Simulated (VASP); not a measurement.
Si2Sb2Te, 5 atoms in the cell. Symmetry: P-3m1, No. 164, trigonal system. The conventional cell has a = 4.106 Å, b = 4.106 Å, c = 7.138 Å, α = 90.00°, β = 90.00°, γ = 120.00°. Around Si (site symmetry 3m) lie 4 Sb at 2.48 to 2.69 Å. Sb (site symmetry 3m) is surrounded by 4 Si at 2.48 to 2.69 Å. Around Te (site symmetry -3m) lie 6 Sb at 3.02 Å. The cell was built by a generator and needn't be a form met in nature.

* Program: VASP 6.6.1
* Task: relaxation of cell and atoms
* Functional: PBE
* Potentials or basis: VASP PAW PBE potentials, release 64 (Si, Sb, Te)
* Cutoff: 520 eV
* k mesh: 4 × 4 × 2
* Occupations: gaussian, width 0.15 eV
* Spin: no spin polarisation
* Further INCAR settings: PREC = Normal; ALGO = Fast; EDIFF = 0.0001; IBRION = 2; EDIFFG = -0.08; NSW = 24; ISIF = 3

Potentials or basis: VASP PAW PBE potentials, release 64 (Si, Sb, Te).

Launch:

```console
$ cat potpaw_PBE.64/Si/POTCAR potpaw_PBE.64/Sb/POTCAR potpaw_PBE.64/Te/POTCAR > POTCAR
$ mpirun -np 2 vasp_std > vasp.out
```

Hardware: 2 MPI ranks on Intel(R) Xeon(R) 6975P-C (Granite Rapids) (shared host).

**Question.** Estimate the wall time of this run.

**Answer.** Run time: 34 s on 2 MPI ranks on Intel(R) Xeon(R) 6975P-C (Granite Rapids), with other jobs on the host, peak memory 0.17 GiB a rank. Counts: scf iterations 108, k points 8, ion steps 18.
